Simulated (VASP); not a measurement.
# V on the W site in a supercell of W, part 3 of 4

How easily does V on the W site form in W? The host is relaxed first, then a supercell is run with and without the defect.

VASP 6.6.1, plane waves and PAW; the level of theory is named at each step.

So far. Step 2 (The host at zero pressure): The run ended after 3 ionic steps, 0.004 eV below its first step, once forces and stress met EDIFFG = -0.02. Step 3 (The perfect supercell): The host is treated as a metal, as its relaxation found a gap under 0.3 eV or none, and only the neutral defect is run.

### Step 4. Reference V

This step: PBEsol, no spin polarisation; plane waves and PAW (V) (VASP 6.6.1).

System of this step: V. The structure is cubic, space group Im-3m (No. 229). Conventional cell: a = 3.020 Å, b = 3.020 Å, c = 3.020 Å, α = 90.00°, β = 90.00°, γ = 90.00°. V has 8 V at 2.62 Å nearest.

The reference for V is its crystal, relaxed at the cutoff of the large cell.

Contents of INCAR:

```
SYSTEM = V
PREC = Normal
ENCUT = 300
EDIFF = 1E-05
NELM = 120
ISMEAR = 1
SIGMA = 0.1
LREAL = Auto
ALGO = Fast
GGA = PS
NBANDS = 8
LASPH = .TRUE.
LORBIT = 11
LWAVE = .FALSE.
LCHARG = .FALSE.
KPAR = 8
IBRION = 2
NSW = 25
ISIF = 3
EDIFFG = -0.02
POTIM = 0.4
```

Contents of POSCAR:

```
V
1.0
   -1.5100000000      1.5100000000      1.5100000000
    1.5100000000     -1.5100000000      1.5100000000
    1.5100000000      1.5100000000     -1.5100000000
V
1
Direct
    0.0000000000      0.0000000000      0.0000000000
```

Contents of KPOINTS:

```
Automatic mesh
0
Gamma
12 12 12
0 0 0
```

PAW data sets: V (PBE family, release 64).

Run with:

```bash
$ mpirun -np 8 vasp_std
```

What it wrote:

```text
[banner, memory and clock lines left out]
running    8 mpi-ranks, on    1 nodes
 distrk:  each k-point on    1 cores,    8 groups
 distr:  one band on    1 cores,    1 groups

 POSCAR found type information on POSCAR V
 POSCAR found :  1 types and       1 ions
 [... a notice as in an earlier step ...]

|                                                                             |
|               ----> ADVICE to this user running VASP <----                  |
|                                                                             |
|     You have a (more or less) 'small supercell' and for smaller cells       |
|     it is recommended to use the reciprocal-space projection scheme!        |
|     The real-space optimization is not efficient for small cells and it     |
|     is also less accurate ...                                               |
|     Therefore, set LREAL=.FALSE. in the INCAR file.                         |
|                                                                             |

 [... a notice as in an earlier step ...]

 LDA part: xc-table for (Slater+PW92), standard interpolation
 POSCAR, INCAR and KPOINTS ok, starting setup
 FFT: planning ... GRIDC
 FFT: planning ... GRID_SOFT
 FFT: planning ... GRID
 WAVECAR not read
 entering main loop
       N       E                     dE             d eps       ncg     rms          rms(c)
DAV:   1    -0.361775006129E+01   -0.36178E+01   -0.16215E+03  1176   0.402E+02
DAV:   2    -0.111251403409E+02   -0.75074E+01   -0.71009E+01  1184   0.534E+01
DAV:   3    -0.111658293925E+02   -0.40689E-01   -0.40635E-01  1464   0.558E+00
DAV:   4    -0.111660535430E+02   -0.22415E-03   -0.22415E-03  1352   0.351E-01
DAV:   5    -0.111660554093E+02   -0.18664E-05   -0.18658E-05  1480   0.239E-02    0.123E+01
RMM:   6    -0.959851268331E+01    0.15675E+01   -0.17499E+00  1152   0.187E+01    0.195E+00
RMM:   7    -0.956462318678E+01    0.33889E-01   -0.19815E-01  1153   0.339E+00    0.129E+00
RMM:   8    -0.955312956636E+01    0.11494E-01   -0.35853E-02  1153   0.201E+00    0.104E-01
RMM:   9    -0.955374958844E+01   -0.62002E-03   -0.59911E-03  1161   0.533E-01    0.112E-01
RMM:  10    -0.955674327917E+01   -0.29937E-02   -0.93609E-03  1152   0.142E+00    0.489E-01
RMM:  11    -0.955371042412E+01    0.30329E-02   -0.26331E-03  1152   0.718E-01    0.678E-02
RMM:  12    -0.955368150895E+01    0.28915E-04   -0.22338E-04  1149   0.149E-01    0.184E-02
RMM:  13    -0.955368907278E+01   -0.75638E-05   -0.47287E-05   929   0.743E-02
   1 F= -.95536891E+01 E0= -.95529174E+01  d E =-.955369E+01
 curvature:   0.00 expect dE= 0.000E+00 dE for cont linesearch  0.000E+00
 trial: gam= 0.00000 g(F)=  0.387E-63 g(S)=  0.163E+00 ort = 0.000E+00 (trialstep = 0.100E+01)
 search vector abs. value=  0.163E+00
 bond charge predicted
       N       E                     dE             d eps       ncg     rms          rms(c)
DAV:   1    -0.972807638649E+01   -0.17439E+00   -0.10220E+01  1152   0.480E+01    0.522E+00
RMM:   2    -0.958227188959E+01    0.14580E+00   -0.10372E-01  1152   0.454E+00    0.103E+00
RMM:   3    -0.957328447202E+01    0.89874E-02   -0.14049E-02  1158   0.102E+00    0.326E-01
RMM:   4    -0.957182571189E+01    0.14588E-02   -0.58788E-03  1152   0.111E+00    0.179E-01
RMM:   5    -0.957197909233E+01   -0.15338E-03   -0.14230E-03  1162   0.311E-01    0.548E-02
RMM:   6    -0.957196181483E+01    0.17277E-04   -0.35173E-04  1153   0.271E-01    0.392E-02
RMM:   7    -0.957196588727E+01   -0.40724E-05   -0.94162E-05  1090   0.837E-02
   2 F= -.95719659E+01 E0= -.95719545E+01  d E =-.182768E-01
 trial-energy change:   -0.018277  1 .order   -0.011096   -0.162979    0.140787
 step:   0.5713(harm=  0.5365)  dis= 0.00000  next Energy=    -9.601580 (dE=-0.479E-01)
 bond charge predicted
       N       E                     dE             d eps       ncg     rms          rms(c)
DAV:   1    -0.962859794809E+01   -0.56636E-01   -0.19706E+00  1152   0.224E+01    0.217E+00
RMM:   2    -0.960288959522E+01    0.25708E-01   -0.21025E-02  1152   0.202E+00    0.550E-01
RMM:   3    -0.960154505829E+01    0.13445E-02   -0.32280E-03  1162   0.474E-01    0.262E-01
RMM:   4    -0.960123171143E+01    0.31335E-03   -0.10337E-03  1150   0.463E-01    0.286E-02
RMM:   5    -0.960121873684E+01    0.12975E-04   -0.15029E-04  1142   0.102E-01    0.186E-02
RMM:   6    -0.960119540031E+01    0.23337E-04   -0.14348E-05   754   0.478E-02    0.149E-02
RMM:   7    -0.960119207851E+01    0.33218E-05   -0.54106E-06   669   0.306E-02
   3 F= -.96011921E+01 E0= -.96002449E+01  d E =-.475030E-01
 curvature:  -0.27 expect dE=-0.567E-06 dE for cont linesearch -0.567E-06
 trial: gam=-0.00360 g(F)=  0.909E-64 g(S)=  0.213E-05 ort = 0.589E-03 (trialstep = 0.914E+00)
 search vector abs. value=  0.128E-09
 reached required accuracy - stopping structural energy minimisation
```

Elapsed: 9.6 s, on 8 MPI ranks of AMD EPYC 7R43, shared host; peak memory 0.52 GiB; 65 s of CPU time.

OUTCAR, selected parts (step 4):

```text
  LATTYP: Found a body centered cubic cell.
 ALAT       =     3.0200000000

The static configuration has the point symmetry O_h .

 Found     72 irreducible k-points:

   k-points           NKPTS =     72   k-points in BZ     NKDIM =     72   number of bands    NBANDS=      8

   dimension x,y,z NGX =    12 NGY =   12 NGZ =   12
   dimension x,y,z NGXF=    24 NGYF=   24 NGZF=   24

   ENCUT  =  300.0 eV  22.05 Ry    4.70 a.u.   3.69  3.69  3.69*2*pi/ulx,y,z

   NELECT =       5.0000    total number of electrons

 E-fermi :   6.5393

 k-point     1 :       0.0000    0.0000    0.0000
  band No.  band energies     occupation
      1      -0.1350      2.00000
      2       6.9669     -0.00000
      3       6.9669     -0.00000
      4       6.9669     -0.00000
      5       9.1064      0.00000
      6       9.1064      0.00000
    ...

 k-point     2 :       0.0833    0.0000    0.0000
  band No.  band energies     occupation
      1       0.1582      2.00000
      2       6.8394     -0.00019
      3       6.9369     -0.00000
      4       7.1835     -0.00000
      5       8.9659      0.00000
      6       9.1161      0.00000
    ...

  Total       -0.0042857     -0.0042857     -0.0042857     -0.0000000     -0.0000000      0.0000000
  in kB       -0.5398560     -0.5398560     -0.5398560     -0.0000000     -0.0000000      0.0000000
  external PRESSURE =      -0.5398560 kB  Pullay stress =       0.0000000 kB

  energy-cutoff  :      300.00
  volume of cell :       12.72
      direct lattice vectors                 reciprocal lattice vectors
    -1.470501397  1.470501397  1.470501397     0.000000000  0.340020078  0.340020078
     1.470501397 -1.470501397  1.470501397     0.340020078  0.000000000  0.340020078
     1.470501397  1.470501397 -1.470501397     0.340020078  0.340020078  0.000000000

 POSITION                                       TOTAL-FORCE (eV/Angst)
 -----------------------------------------------------------------------------------
      0.00000     -0.00000      0.00000        -0.000000     -0.000000      0.000000
 -----------------------------------------------------------------------------------
    total drift:                               -0.000000      0.000000      0.000000

  FREE ENERGIE OF THE ION-ELECTRON SYSTEM (eV)
  ---------------------------------------------------
  free  energy   TOTEN  =        -9.6011920785 eV

  energy  without entropy=       -9.5983505989  energy(sigma->0) =       -9.60024492

 total charge
# of ion       s       p       d       tot
------------------------------------------
    1        0.610   0.690   3.655   4.955

[... 3 parts as in an earlier step ...]

[... 6 further parts left out ...]
```

CONTCAR:

```
V
   1.00000000000000
    -1.4705013968169480    1.4705013968169480    1.4705013968169480
     1.4705013968169480   -1.4705013968169480    1.4705013968169480
     1.4705013968169480    1.4705013968169480   -1.4705013968169480
  V
     1
Direct
     0.0000000000000000    0.0000000000000000    0.0000000000000000
```

This run has no spin polarisation, although V can carry a moment. Its electron count is odd, so without a moment it is a metal by construction. The data set V keeps the semicore shell frozen, which is cheaper and a little less accurate.

Step by step:

```
step  energy less that of the first step (eV)  largest force (eV/Å)  pressure (GPa)  volume (Å³)
   1                                   0.0000                0.0000          -13.80        13.77
   2                                  -0.0183                0.0000           13.72        11.97
   3                                  -0.0475                0.0000           -0.05        12.72
```

```
conventional cell, symmetrised  before  after  change
                         a (Å)   3.020  2.941  -2.6 %
                         b (Å)   3.020  2.941  -2.6 %
                         c (Å)   3.020  2.941  -2.6 %
              volume (Å³/atom)   13.77  12.72  -7.6 %
```

The relaxed structure:

```xyz
1
Lattice="-1.4705 1.4705 1.4705 1.4705 -1.4705 1.4705 1.4705 1.4705 -1.4705" Properties=species:S:1:pos:R:3 pbc="T T T"
V     0.0000    0.0000    0.0000
```

Numbers from this step:

```
electronic cycles       : 27
electrons               : 5
free energy (TOTEN)     : -9.601 eV
energy at zero smearing : -9.600 eV
Fermi energy            : 6.539 eV
```

The run ended after 3 ionic steps, 0.048 eV below its first step, once forces and stress met EDIFFG = -0.02.

Energy at zero smearing: -9.60024 eV.

[end of part 3 of 4]

[Lines on the potential files, build, host, timing and source positions are cut from VASP's logs without a mark.]

[Logs are printed without paths, hosts, clocks, repeated set-up lines and the standing remarks that a program may print on its own settings, such as how far it seeks lower states.]

[Hosts, paths, dates, database ids (printed as entryN), source tags and the programs' standing remarks are cut or masked in the printed files.]

[Runs that stopped without an error message from VASP are left out.]

[In band tables of VASP the shares of atoms and orbitals are scaled to a sum of 1 inside the atoms' spheres.]
